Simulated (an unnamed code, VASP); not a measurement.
# Two plane-wave programs on TaSeS

The input INCAR:

```
SYSTEM = TaSeS
PREC     = Accurate       ! precision mode
ENCUT    = 520            ! plane-wave cutoff, eV
EDIFF    = 1E-7           ! SCF threshold, eV
ISMEAR   = 0              ! smearing method
SIGMA    = 0.1            ! smearing width, eV
LREAL    = .False.        ! projectors in reciprocal space
LASPH    = .True.         ! aspherical terms in the spheres
NELM     = 100            ! most SCF steps
ALGO     = Normal         ! electronic algorithm
ISIF     = 2              ! what is computed and relaxed
LWAVE    = .False.        ! write WAVECAR
LCHARG   = .True.         ! write CHGCAR
LDIPOL   = .True.       
IDIPOL   = 3            
DIPOL    = 0.5 0.5 0.257
GGA      = PE             ! functional
IVDW     = 12             ! dispersion correction
LELF     = .True.         ! ELF
LVHAR    = .True.       
LVACPOTAV= .True.       
NBANDS   = 18             ! bands
```

Contents of KPOINTS:

```
regular mesh
0
Gamma
  12 12 1
  0 0 0
```

File POSCAR:

```
TaSeS
1.0
    3.4014425588      0.0000000000      0.0000000000
   -1.7007212794      2.9457356654      0.0000000000
    0.0000000000      0.0000000000     23.9034007118
Ta S Se
1 1 1
Direct
    0.0000000000      0.0000000000      0.2595881644
    0.3333333333      0.6666666667      0.3222010311
    0.6666666667      0.3333333333      0.1882577318
```

Input for the unnamed code:

```yaml
crystal:
  lattice:
    - [3.4014425588, 0.0, 0.0]
    - [-1.7007212794, 2.9457356654, 0.0]
    - [0.0, 0.0, 23.9034007118]
  atoms:
    - { symbol: Ta, position: [0.0, 0.0, 0.2595881644] }
    - { symbol: S, position: [0.3333333333, 0.6666666667, 0.3222010311] }
    - { symbol: Se, position: [0.6666666667, 0.3333333333, 0.1882577318] }
basis:
  ecutwfc: 420
kpoints:
  mp_grid: { grid: [12, 12, 1] }
hamiltonian:
  xc: pbe
  dispersion: d3bj
scf:
  occupations: { method: gaussian, width: 0.1 }
output:
  forces: true
  eigenvalues: true
efield:
  axis: 3
  dipole_correction: true
  ramp_width: 0.04
```

Alike in both runs: task single point; functional PBE; dispersion D3(BJ); k mesh 12 × 12 × 1; occupations gaussian, width 0.1 eV; no spin polarisation.

|  | VASP | unnamed code |
| --- | --- | --- |
| version | VASP 6.6.1 | unnamed code |
| potentials or method | VASP PAW PBE potentials, release 64 (Ta_pv, S, Se) | scalar-relativistic, plane waves, PAW |
| plane-wave cutoff (eV) | 520 | 420 |
| valence electrons in the cell | 23 | 35 |

The unnamed code gave:

| Property | Result |
| --- | --- |
| gap on the k mesh at the Fermi level (eV) | none |
| rms of the force components (eV/Å) | 0.024 |
| work function, face that differs most (eV) | 4.99 |

Question: What did VASP give for the same quantities?

Answer: gap on the k mesh at the Fermi level (eV): none; rms of the force components (eV/Å): 0.013; work function, face that differs most (eV): 4.97.

Atom by atom the forces differ by 0.013 eV/Å (rms over components). A gap of «none» marks a metal or a gap that the smearing closes. The functional is the same, so the differences come from potentials, cutoffs and numerics. The two sets of potentials don't hold the same shells in valence.

The runs have no spin-orbit coupling, so splittings on Ta are missing.

Run times:

- unnamed code: 6.1 s of wall time on 1 thread of an Arm Neoverse V1, started by `dft run input.yaml --threads 1 --pin off --max-ram 3072MiB --backend cpu --events-out ev --progress --plain --runs-dir out`.

Each time is that of a single run on a shared host, so it is rough. A run may also have computed things that aren't shown. The unnamed code was a development build.
